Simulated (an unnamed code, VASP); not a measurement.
# Cross-check of In2O3 (partly crystallised In2O3) between VASP and the unnamed code, part 2 of 2

Wanted: the spread between two codes on one cell, functional and k mesh. Of the first pair: The structure shown is the start of the unnamed-code relaxation below; VASP solves that cell, so the two are compared at the walk's first step.

VASP 6.6.1 and the unnamed code.

So far: Set-up; the unnamed code: relaxation, PBE; VASP: single point, PBE, start cell, pair 1.

### Step 3. VASP: single point, PBE, start cell, pair 1 (continued)

Level of this step: PBE; plane waves and PAW (In_d, O) (VASP).

Numbers of over 12 decimals in the logs are rounded to 6 here.

From OUTCAR (step 3):

```text
  FREE ENERGIE OF THE ION-ELECTRON SYSTEM (eV)
  ---------------------------------------------------
  free  energy   TOTEN  =      -544.5791570578 eV

  energy  without entropy=     -544.5392300391  energy(sigma->0) =     -544.55919355
```

The run ends at a pressure of -1.45 GPa, with forces up to 0.97 eV/Å.

### Step 4. Differences

Known differences besides the potentials themselves: the cutoff is 420 eV in the unnamed code and 520 eV in VASP (PREC = Accurate, projectors in real space). Total energies have different zeros and are not compared.

Forces on 10 of the 100 atoms, those with the largest forces and the largest differences (eV/Å; atoms numbered as in POSCAR):

| atom | unnamed code x, y, z | VASP x, y, z |
| --- | --- | --- |
| In3 | 0.567, -0.297, 0.028 | 0.562, -0.313, 0.015 |
| In5 | -0.721, 0.592, -0.291 | -0.734, 0.562, -0.291 |
| In7 | 0.289, -0.234, -0.420 | 0.299, -0.230, -0.414 |
| In12 | -0.192, -0.072, -0.342 | -0.238, -0.062, -0.347 |
| In15 | 0.928, -0.164, -0.077 | 0.941, -0.155, -0.071 |
| In24 | -0.292, 0.189, -0.213 | -0.287, 0.223, -0.203 |
| In34 | -0.215, -0.350, 0.113 | -0.209, -0.319, 0.128 |
| In38 | 0.926, 0.157, -0.052 | 0.931, 0.164, -0.042 |
| In39 | -0.714, -0.584, -0.290 | -0.723, -0.561, -0.294 |
| In40 | 0.559, 0.326, 0.019 | 0.559, 0.323, 0.014 |

The forces differ by 12 meV/Å r.m.s., which is 5.4 % of the r.m.s. force of 0.222 eV/Å (both taken over all components).

### Step 5. The unnamed code: relaxation, PBE

This run makes the geometry at which the two programs are then compared. The cell compared in this pair holds 1369.46 Å³, against 1383.15 Å³ for the pair before.

The structure compared here is the end of the unnamed-code relaxation.

This is the run of step 2 again, met here at its other cell.

### Step 6. VASP: single point, PBE, relaxed cell, pair 2

The same cell, functional, mesh and smearing now go to VASP, with its own data sets.

Input file INCAR:

```
SYSTEM = In2O3
PREC = Accurate
ENCUT = 600
EDIFF = 1E-06
NELM = 120
ISMEAR = -1
SIGMA = 0.05
LREAL = Auto
ALGO = Normal
GGA = PE
NBANDS = 512
LORBIT = 11
LWAVE = .FALSE.
LCHARG = .FALSE.
ISIF = 2
LASPH = .TRUE.
GGA_COMPAT = .FALSE.
EFERMI = MIDGAP
NCORE = 2
```

Input file POSCAR:

```
In2O3
1.0
   11.1121540000     -0.0000150000     -0.0250020000
   -0.0000150000     10.5882970000     -0.0000260000
   -0.0250020000     -0.0000260000     11.6393120000
In O
40 60
Direct
    0.7001800000      0.7372400000      0.6315600000
    0.8881200000      0.7109100000      0.3478600000
    0.1402500000      0.6969100000      0.1907500000
    0.9851300000      0.4487500000      0.0745700000
    0.0482600000      0.2162400000      0.5850900000
    0.7881000000      0.2288400000      0.9828600000
    0.8993900000      0.4477600000      0.7956700000
    0.2001800000      0.2108900000      0.1315700000
    0.2316100000      0.4785100000      0.7365600000
    0.5704400000      0.4867800000      0.8576300000
    0.4875100000      0.2420400000      0.1380500000
    0.1144500000      0.9638600000      0.4166900000
    0.3225300000      0.4785000000      0.0266200000
    0.0346500000      0.9595300000      0.1404500000
    0.5747600000      0.2453000000      0.4102700000
    0.8225400000      0.4696200000      0.5266300000
    0.3125100000      0.2102700000      0.4594900000
    0.2057100000      0.9539400000      0.6921000000
    0.7057100000      0.9941800000      0.1920900000
    0.0704500000      0.4613400000      0.3576400000
    0.2881100000      0.7193100000      0.4828600000
    0.3994100000      0.5003700000      0.2956600000
    0.8124900000      0.7378600000      0.9594900000
    0.7316400000      0.4696400000      0.2365800000
    0.7842200000      0.9982100000      0.4714400000
    0.6144400000      0.9842900000      0.9166800000
    0.4059500000      0.7381400000      0.7886000000
    0.2842000000      0.9499300000      0.9714500000
    0.3880800000      0.2372300000      0.8478200000
    0.4851200000      0.4993800000      0.5745600000
[... 64 atom lines left out ...]
    0.7166400000      0.1325400000      0.3414300000
    0.2358100000      0.3090800000      0.9538900000
    0.5302500000      0.8788500000      0.2247100000
    0.3253600000      0.3577700000      0.1795500000
    0.2362700000      0.8543300000      0.1267400000
    0.7752700000      0.8717700000      0.3254700000
```

Input file KPOINTS:

```
Automatic mesh
0
Gamma
1 1 1
0 0 0
```

PAW data sets: In_d and O (PBE family, release 64).

On the command line:

```
$ mpirun -np 8 vasp_gam
```

What it wrote:

```text
[... set-up lines as in an earlier step ...]
 entering main loop
       N       E                     dE             d eps       ncg     rms          rms(c)
DAV:   1     0.234148197702E+05    0.23415E+05   -0.40166E+05  1024   0.306E+03
DAV:   2     0.662242988751E+04   -0.16792E+05   -0.16204E+05  1024   0.963E+02
DAV:   3     0.692459310105E+03   -0.59300E+04   -0.56374E+04  1024   0.418E+02
DAV:   4    -0.568720457694E+03   -0.12612E+04   -0.12166E+04  1392   0.187E+02
[...]
DAV:  17    -0.548152515461E+03   -0.24798E-05   -0.24754E-05  1056   0.175E-02    0.849E-03
DAV:  18    -0.548152518219E+03   -0.27571E-05   -0.83919E-06  1232   0.126E-02    0.558E-03
DAV:  19    -0.548152518033E+03    0.18510E-06   -0.12183E-06   616   0.423E-03
   1 F= -.54815252E+03 E0= -.54815061E+03  d E =-.382158E-02
```

From OUTCAR (step 6):

```text
  FREE ENERGIE OF THE ION-ELECTRON SYSTEM (eV)
  ---------------------------------------------------
  free  energy   TOTEN  =      -548.1525180335 eV

  energy  without entropy=     -548.1486964574  energy(sigma->0) =     -548.15060725
```

The run ends at a pressure of 0.25 GPa, with forces up to 0.039 eV/Å.

### Step 7. Comparison

What differs besides the data sets and the points named for the pairs above, as far as they apply: the cutoff is 420 eV in the unnamed code and 600 eV in VASP (PREC = Accurate, projectors in real space). Total energies have different zeros and are not compared.

Compared:

| quantity | unnamed code | VASP | difference |
| --- | --- | --- | --- |
| pressure (GPa) | 0.01 | 0.25 | -0.24 |
| gap on the k mesh (eV) | 0.651 | 0.641 | +0.010 |

The largest component of a force difference here is 32 meV/Å. A gap on the mesh is an upper bound, since the band edges may lie between its points.

### Step 8. Outcome

```json
{
 "r.m.s. force difference (single point, PBE, start cell, pair 1)": "5.4 % of the r.m.s. force",
 "difference in gap on the k mesh (single point, PBE, relaxed cell, pair 2)": "0.010 eV",
 "r.m.s. force difference (single point, PBE, relaxed cell, pair 2)": "10 meV/Å"
}
```

The r.m.s. force difference is 5.4 % of the r.m.s. force (single point, PBE, start cell, pair 1), beyond the 3 % picked in this series as the mark of a large difference. What causes the difference of the single point, PBE, start cell, pair 1 pair stays open here. How closely two codes agree says nothing of how well the functional describes the real material.

[Lines on the potential files, build, host, timing and source positions are cut from VASP's logs without a mark.]

[Logs are printed without paths, hosts, clocks, repeated set-up lines and the standing remarks that a program may print on its own settings, such as how far it seeks lower states.]

[Hosts, paths, dates, database ids (printed as entryN), source tags and the programs' standing remarks are cut or masked in the printed files.]

[VASP runs that did not converge can be left out without a line of their own.]
